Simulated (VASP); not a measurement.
# LiAlH4 (P6/mmm) in VASP: further runs

One crystal, LiAlH4, is run at these levels: PBE; tasks: single point, relaxation of cell and atoms.

All numbers are computed with VASP 6.6.1; they aren't measurements. Logs are shortened: lines on timing, memory, paths and dates and some standing lists are left out, and cuts for length are marked.

### Step 1. The crystal as given

It takes space group P6/mmm (No. 191, hexagonal). Conventional cell: a = 2.734 Å, b = 2.734 Å, c = 6.268 Å, α = 90.00°, β = 90.00°, γ = 120.00°. Around Li (site symmetry 6/mmm) lie 12 H at 2.01 Å. Around Al (site symmetry 6/mmm) lie 12 H at 2.46 Å and 6 Al at 2.73 Å. Around H (site symmetry 3m) lie 3 H at 1.58 Å.

The cell was built by a generator and needn't be a form met in nature.

### Step 2. Single point, PBE

The input, INCAR:

```
ALGO     = Normal         # electronic algorithm
EDIFF    = 1E-6           # SCF threshold, eV
ENCUT    = 520            # plane-wave cutoff, eV
GGA      = PE             # functional
ISIF     = 2              # what is computed and relaxed
ISMEAR   = 0              # smearing method
LASPH    = True           # aspherical terms in the spheres
LCHARG   = True           # write CHGCAR
LELF     = True           # ELF
LREAL    = False          # projectors in reciprocal space
LVHAR    = True         
LWAVE    = False          # write WAVECAR
NBANDS   = 14             # bands
NELM     = 100            # most SCF steps
PREC     = Accurate       # precision mode
SIGMA    = 0.1            # smearing width, eV
```

The input, KPOINTS:

```
k-points
0
Gamma
  18 18 6
```

The input, POSCAR:

```
LiAlH4
1.0
    2.7336415686      0.0000000000      0.0000000000
   -1.3668207843      2.3674030433      0.0000000000
    0.0000000000      0.0000000000      6.2684211884
Li Al H
1 1 4
Direct
    0.0000000000      0.0000000000      0.5000000000
    0.0000000000      0.0000000000      0.0000000000
    0.3333333333      0.6666666667      0.3011310578
    0.3333333333      0.6666666667      0.6988689422
    0.6666666667      0.3333333333      0.3011310578
    0.6666666667      0.3333333333      0.6988689422
```

Potentials or basis: VASP PAW PBE potentials, release 64 (Li_sv, Al, H).

Started as:

```console
> cat potpaw_PBE.64/Li_sv/POTCAR potpaw_PBE.64/Al/POTCAR potpaw_PBE.64/H/POTCAR > POTCAR
> mpirun -np 1 vasp_std > vasp.out
```

OUTCAR:

```text
EDIFF = 1E-6
   ENCUT = 520
   GGA = PE
   ISIF = 2
   ISMEAR = 0
   LASPH = True
   LREAL = False
   NELM = 100
   PREC = Accurate

 ion  position               nearest neighbor table
   1  0.000  0.000  0.500-
   2  0.000  0.000  0.000-
   3  0.333  0.667  0.301-
   4  0.333  0.667  0.699-
   5  0.667  0.333  0.301-
   6  0.667  0.333  0.699-

  LATTYP: Found a hexagonal cell.
 ALAT       =     2.7336415686
 C/A-ratio  =     2.2930662382

  Lattice vectors:

 A1 = (   2.7336415686,   0.0000000000,   0.0000000000)
 A2 = (  -1.3668207843,   2.3674030433,   0.0000000000)
 A3 = (   0.0000000000,   0.0000000000,   6.2684211884)

Analysis of symmetry for initial positions (statically):
=====================================================================
 Subroutine PRICEL returns:
 Original cell was already a primitive cell.

 Routine SETGRP: Setting up the symmetry group for a
 hexagonal supercell.

 Subroutine GETGRP returns: Found 24 space group operations
 (whereof 24 operations were pure point group operations)
 out of a pool of 24 trial point group operations.

The static configuration has the point symmetry D_6h.

Analysis of symmetry for dynamics (positions and initial velocities):
=====================================================================
 Subroutine PRICEL returns:
 Original cell was already a primitive cell.

 Routine SETGRP: Setting up the symmetry group for a
 hexagonal supercell.

 Subroutine GETGRP returns: Found 24 space group operations
 (whereof 24 operations were pure point group operations)
 out of a pool of 24 trial point group operations.

The dynamic configuration has the point symmetry D_6h.

 Subroutine INISYM returns: Found 24 space group operations
 (whereof 24 operations are pure point group operations),
 and found     1 'primitive' translations

----------------------------------------------------------------------------------------

                                     Primitive cell

  volume of cell :      40.5669

  direct lattice vectors                    reciprocal lattice vectors
     2.733641569  0.000000000  0.000000000     0.365812406  0.211201891  0.000000000
    -1.366820784  2.367403043  0.000000000     0.000000000  0.422403782  0.000000000
     0.000000000  0.000000000  6.268421188     0.000000000  0.000000000  0.159529803

  length of vectors
     2.733641569  2.733641569  6.268421188     0.422403782  0.422403782  0.159529803

  position of ions in fractional coordinates (direct lattice)
     0.000000000  0.000000000  0.500000000
     0.000000000  0.000000000  0.000000000
     0.333333333  0.666666667  0.301131058
     0.333333333  0.666666667  0.698868942
     0.666666667  0.333333333  0.301131058
     0.666666667  0.333333333  0.698868942

  ion indices of the primitive-cell ions
   primitive index   ion index
                 1           1
                 2           2
                 3           3
                 4           4
                 5           5
                 6           6

----------------------------------------------------------------------------------------

 KPOINTS: k-points

Automatic generation of k-mesh.
 Grid dimensions read from file:
 generate k-points for:   18   18    6

 Generating k-lattice:

  Cartesian coordinates                     Fractional coordinates (reciprocal lattice)
     0.020322911  0.011733438  0.000000000     0.055555556  0.000000000  0.000000000
     0.000000000  0.023466877  0.000000000     0.000000000  0.055555556  0.000000000
     0.000000000  0.000000000  0.026588301     0.000000000  0.000000000  0.166666667

  Length of vectors
     0.023466877  0.023466877  0.026588301

  Shift w.r.t. Gamma in fractional coordinates (k-lattice)
     0.000000000  0.000000000  0.000000000

 Subroutine IBZKPT returns following result:
 ===========================================

 Found    148 irreducible k-points:

 Following reciprocal coordinates:
            Coordinates               Weight
  0.000000  0.000000  0.000000      1.000000
  0.055556  0.000000  0.000000      6.000000
  0.111111  0.000000  0.000000      6.000000
  0.166667  0.000000  0.000000      6.000000
  0.222222  0.000000  0.000000      6.000000
  0.277778  0.000000  0.000000      6.000000
[... 16 lines left out ...]
  0.333333  0.111111  0.000000     12.000000
  0.388889  0.111111  0.000000     12.000000
 [... further k-points ...]
   k-points           NKPTS =    148   k-points in BZ     NKDIM =    148   number of bands    NBANDS=     14
   number of dos      NEDOS =    301   number of ions     NIONS =      6
   total plane-waves  NPLWV =  19200
   dimension x,y,z NGX =    20 NGY =   20 NGZ =   48
   dimension x,y,z NGXF=    40 NGYF=   40 NGZF=   96
   ions per type =               1   1   4
   NGX,Y,Z   is equivalent  to a cutoff of  12.16, 12.16, 12.73 a.u.
   NGXF,Y,Z  is equivalent  to a cutoff of  24.33, 24.33, 25.46 a.u.
 SYSTEM =  unknown system
   PREC   = accura    normal or accurate (medium, high low for compatibility)
   ISTART =      0    job   : 0-new  1-cont  2-samecut
   ICHARG =      2    charge: 1-file 2-atom 10-const
   ISPIN  =      1    spin polarized calculation?
   LNONCOLLINEAR =      F non collinear calculations
   LSORBIT =      F    spin-orbit coupling
   LASPH  =      T    aspherical Exc in radial PAW
   ENCUT  =  520.0 eV  38.22 Ry    6.18 a.u.   5.08  5.08 11.66*2*pi/ulx,y,z
   NELM   =    100;   NELMIN=  2; NELMDL= -5     # of ELM steps
   EDIFF  = 0.1E-05   stopping-criterion for ELM
   LREAL  =      F    real-space projection
   EDIFFG = 0.1E-04   stopping-criterion for IOM
   NSW    =      0    number of steps for IOM
   IBRION =     -1    ionic relax: 0-MD 1-quasi-New 2-CG
   NFREE  =      0    steps in history (QN), initial steepest desc. (CG)
   ISIF   =      2    stress and relaxation
   ISYM   =      2    0-nonsym 1-usesym 2-fastsym
   POTIM  = 0.5000    time-step for ionic-motion
   TEBEG  =    0.0;   TEEND  =   0.0 temperature during run
   PSTRESS=    0.0 pullay stress
   NELECT =      10.0000    total number of electrons
   NUPDOWN=      -1.0000    fix difference up-down
   EMIN   =  10.00;   EMAX   =-10.00  energy-range for DOS
   EFERMI =   0.00;   METHOD = LEGACY
   ISMEAR =     0;   SIGMA  =   0.10  broadening in eV -4-tet -1-fermi 0-gaus
   EFERMI_NEDOS =   21; number of points for ismear=-14 and -15
   IALGO  =     38    algorithm
   IMIX   =      4    mixing-type and parameters
     AMIX     =   0.40;   BMIX     =  1.00
     AMIX_MAG =   1.60;   BMIX_MAG =  1.00
  volume/ion in A,a.u.               =       6.76        45.63
  Fermi-wavevector in a.u.,A,eV,Ry     =   1.026481  1.939768 14.335954  1.053663
  Thomas-Fermi vector in A             =   2.160376
   LORBIT       =      0    0 simple, 1 ext, 2 COOP (PROOUT), +10 PAW based schemes
   GGA     = PE    functional components
   LHFCALC =     F    Hartree Fock is set to
   AEXX    =    0.0000 exact exchange contribution
   IVDW    =     0    specifies the selected vdW correction
   LEPSILON=     F    determine dielectric tensor
   LRPA    =     F    only Hartree local field effects (RPA)
 non-spin polarized calculation
 Gauss-broadening in eV      SIGMA  =   0.10
  energy-cutoff  :      520.00
  volume of cell :       40.57
 maximum number of plane-waves:      1110
   NGX = 11   NGY = 11   NGZ = 23

 number of electron      10.0000000 magnetization

 number of electron       9.9999998 magnetization

 Free energy of the ion-electron system (eV)
  ---------------------------------------------------
  ext. energy  EPLUGINS =         0.00000000
  ---------------------------------------------------
  free energy    TOTEN  =       -16.52982432 eV

  energy without entropy =      -16.52626986  energy(sigma->0) =      -16.52804709

 E-fermi :   4.6321     XC(G=0):  -9.8848

 val. band max:        4.6037379950   @ k =   0.3889   0.0000   0.0000
 cond. band min:       4.6484697047   @ k =   0.2778   0.2222   0.0000
 fundamental gap:      0.0447317097
 Fermi energy:         4.6321052676

 k-point     1 :       0.0000    0.0000    0.0000
  band No.  band energies     occupation
      1     -41.2454      2.00000
      2      -6.9187      2.00000
      3      -4.9394      2.00000
      4      -1.5567      2.00000
      5       7.4292      0.00000
      6      10.3089      0.00000
      7      12.3797      0.00000
      8      13.3067      0.00000
      9      18.0669      0.00000
     10      18.0669      0.00000
     11      18.7716      0.00000
     12      18.7716      0.00000
     13      19.4321      0.00000
     14      20.2028      0.00000

 k-point     2 :       0.0556    0.0000    0.0000
  band No.  band energies     occupation
      1     -41.2440      2.00000
      2      -6.8439      2.00000
      3      -4.8626      2.00000
      4      -1.4896      2.00000
      5       7.5002      0.00000
      6      10.3449      0.00000
      7      11.9807      0.00000
      8      13.0156      0.00000
      9      16.8142      0.00000
     10      17.2110      0.00000
     11      18.4798      0.00000
     12      19.5018      0.00000
     13      19.6467      0.00000
     14      20.2662      0.00000
[... 343 lines left out ...]
      1     -41.2023      2.00000
      2      -3.2128      2.00000
      3      -1.0902      2.00000
      4       1.5544      2.00000
      5       2.9203      2.00000
      6       4.6929      0.38979
      7       7.1743      0.00000
      8       9.7025      0.00000
      9      10.2523      0.00000
     10      12.4980      0.00000
     11      12.7483      0.00000
     12      15.0590      0.00000
     13      16.6113      0.00000
     14      17.0436      0.00000

 k-point    24 :       0.3889    0.1111    0.0000
  band No.  band energies     occupation
      1     -41.1985      2.00000
      2      -2.3366      2.00000
      3      -0.1456      2.00000
      4       1.1700      2.00000
      5       2.8536      2.00000
      6       3.3937      2.00000
      7       6.0494      0.00000
      8       9.4372      0.00000
      9      10.3502      0.00000
     10      13.1245      0.00000
     11      13.2006      0.00000
     12      14.6996      0.00000
     13      15.6521      0.00000
     14      16.4074      0.00000

 [... further k-points ...]

------------------------ aborting loop because EDIFF is reached ----------------------------------------

  FORCE on cell =-STRESS in cart. coord.  units (eV):
  Direction    XX          YY          ZZ          XY          YZ          ZX
  --------------------------------------------------------------------------------------
  -------------------------------------------------------------------------------------
  Total       -0.0589803     -0.0589803     -0.0546246      0.0000000      0.0000000      0.0000000
  in kB       -2.3294068     -2.3294068     -2.1573805      0.0000000      0.0000000      0.0000000
  external PRESSURE =      -2.2720647 kB  Pullay stress =       0.0000000 kB

 VOLUME and BASIS-vectors are now :
 -----------------------------------------------------------------------------
  energy-cutoff  :      520.00
  volume of cell :       40.57
      direct lattice vectors                 reciprocal lattice vectors
     2.733641569  0.000000000  0.000000000     0.365812406  0.211201891  0.000000000
    -1.366820784  2.367403043  0.000000000     0.000000000  0.422403782  0.000000000
     0.000000000  0.000000000  6.268421188     0.000000000  0.000000000  0.159529803

 POSITION                                       TOTAL-FORCE (eV/Angst)
 -----------------------------------------------------------------------------------
      0.00000      0.00000      3.13421        -0.000000      0.000000      0.000000
      0.00000      0.00000      0.00000        -0.000000      0.000000      0.000000
     -0.00000      1.57827      1.88762        -0.000000      0.000000     -0.002295
     -0.00000      1.57827      4.38080        -0.000000      0.000000      0.002295
      1.36682      0.78913      1.88762         0.000000     -0.000000     -0.002295
      1.36682      0.78913      4.38080         0.000000     -0.000000      0.002295
 -----------------------------------------------------------------------------------
    total drift:                               -0.000000     -0.000000      0.000000

  FREE ENERGIE OF THE ION-ELECTRON SYSTEM (eV)
  ---------------------------------------------------
  free  energy   TOTEN  =       -16.5298243222 eV

  energy  without entropy=      -16.5262698615  energy(sigma->0) =      -16.52804709
```

Run time: 58 s. Hardware: 1 thread of Intel Xeon Platinum 8259CL at 2.50GHz (Skylake/Cascade Lake), shared host; peak memory 0.2 GiB.

What came out:

| Item | Value |
| --- | --- |
| Free energy | -16.5298 eV |
| Band gap on the k mesh | none (metal or under the smearing width) |

Forces in eV/Å, atoms in the order of the input:
```
Li   0.000  0.000  0.000
Al   0.000  0.000  0.000
H    0.000  0.000 -0.002
H    0.000  0.000  0.002
H    0.000  0.000 -0.002
H    0.000  0.000  0.002
```

Caveat: the cutoff is under 1.25 times the usual one of these potentials, so pressure, stress and relaxed cells hold a basis-set (Pulay) error.

### Step 3. Relaxation of cell and atoms, PBE

This run uses another cell than the first one, of 6.70 Å³/atom, 0.990 times its volume.

The input, INCAR:

```
SYSTEM = LiAlH4
ALGO = Normal ; EDIFF = 1E-6
EDIFFG = -0.01 ; ENCUT = 600
GGA = PE ; IBRION = 2
ISIF = 3 ; ISMEAR = 0
LASPH = .True. ; LCHARG = .False.
LREAL = .False. ; LWAVE = .False.
NELM = 100 ; NSW = 100
PREC = Accurate ; SIGMA = 0.1
```

The input, KPOINTS:

```
k-points
0
Gamma
  18 18 6
  0 0 0
```

The input, POSCAR:

```
LiAlH4
1.0
    2.7671880843      0.0000000000      0.0000000000
   -1.3835940421      2.3964551780      0.0000000000
    0.0000000000      0.0000000000      6.0580501211
Li Al H
1 1 4
Direct
    0.0000000000      0.0000000000      0.5000000000
    0.0000000000      0.0000000000      0.0000000000
    0.3333333333      0.6666666667      0.2892982970
    0.3333333333      0.6666666667      0.7107017030
    0.6666666667      0.3333333333      0.2892982970
    0.6666666667      0.3333333333      0.7107017030
```

Potentials or basis: VASP PAW PBE potentials, release 64 (Li_sv, Al, H).

Started as:

```console
> cat potpaw_PBE.64/Li_sv/POTCAR potpaw_PBE.64/Al/POTCAR potpaw_PBE.64/H/POTCAR > POTCAR
> mpirun -np 1 vasp_std > vasp.out
```

Wall time 3.5 min (1 thread of Intel Xeon Platinum 8259CL at 2.50GHz (Skylake/Cascade Lake), shared host); peak memory 0.22 GiB.

It converged, with:

```yaml
Free_energy: -16.5302 eV
Relaxed_volume: 6.75 Å³/atom
Relaxed_cell: a = 2.733 Å, b = 2.733 Å, c = 6.266 Å, α = 90.00°, β = 90.00°, γ = 120.00°
Space_group_after_relaxing_to_0.05_Å: P6/mmm (No. 191)
Energy_gained_by_relaxing: 3.8 meV/atom
Ionic_steps: 9
Pressure_after_relaxing: -0.1 GPa
Band_gap_on_the_k_mesh: none (metal or under the smearing width)
```

Forces on the atoms (eV/Å):
```
Li   0.000  0.000  0.000
Al   0.000  0.000  0.000
H    0.000  0.000  0.003
H    0.000  0.000 -0.003
H    0.000  0.000  0.003
H    0.000  0.000 -0.003
```

Step by step:
| step | energy change (eV) | largest force (eV/Å) | pressure (GPa) | volume (Å³) |
| --- | --- | --- | --- | --- |
| 1 | 0.0000 | 0.0933 | 0.04 | 40.17 |
| 2 | -0.0041 | 0.0875 | 0.10 | 40.18 |
| 3 | -0.0126 | 0.0712 | 0.20 | 40.20 |
| 4 | -0.0174 | 0.0571 | 0.53 | 40.22 |
| 5 | -0.0176 | 0.0647 | 0.39 | 40.22 |
| 6 | -0.0178 | 0.0632 | 0.43 | 40.22 |
| 7 | -0.0207 | 0.0418 | -0.04 | 40.50 |
| 8 | -0.0218 | 0.0191 | -0.50 | 40.79 |
| 9 | -0.0226 | 0.0028 | -0.07 | 40.52 |

Final structure:
```xyz
6
Lattice="2.7326 0.0000 0.0000 -1.3663 2.3665 0.0000 0.0000 0.0000 6.2659" Properties=species:S:1:pos:R:3 pbc="T T T"
Li    0.0000    0.0000    3.1329
Al    0.0000    0.0000    0.0000
H     0.0000    1.5777    1.8847
H     0.0000    1.5777    4.3812
H     1.3663    0.7888    1.8847
H     1.3663    0.7888    4.3812
```

Levels at points of the mesh, in eV from the Fermi level:
```tsv
k point	band 2	band 3	band 4	band 5	band 6	band 7	band 8	band 9
(0.00, 0.00, 0.00)	-11.56	-9.58	-6.18	2.81	5.67	7.76	8.68	13.44
(0.50, 0.00, 0.00)	-6.73	-4.47	-4.10	-2.03	-1.64	1.10	7.04	7.93
(0.00, 0.00, 0.50)	-11.25	-10.31	-5.06	0.15	7.89	8.50	11.08	11.54
(0.50, 0.00, 0.50)	-6.11	-5.75	-3.89	-2.63	0.05	2.26	4.43	5.74
```

Caveat: the cutoff is under 1.25 times the usual one of these potentials, so pressure, stress and relaxed cells hold a basis-set (Pulay) error.

[end of part 1 of 2]
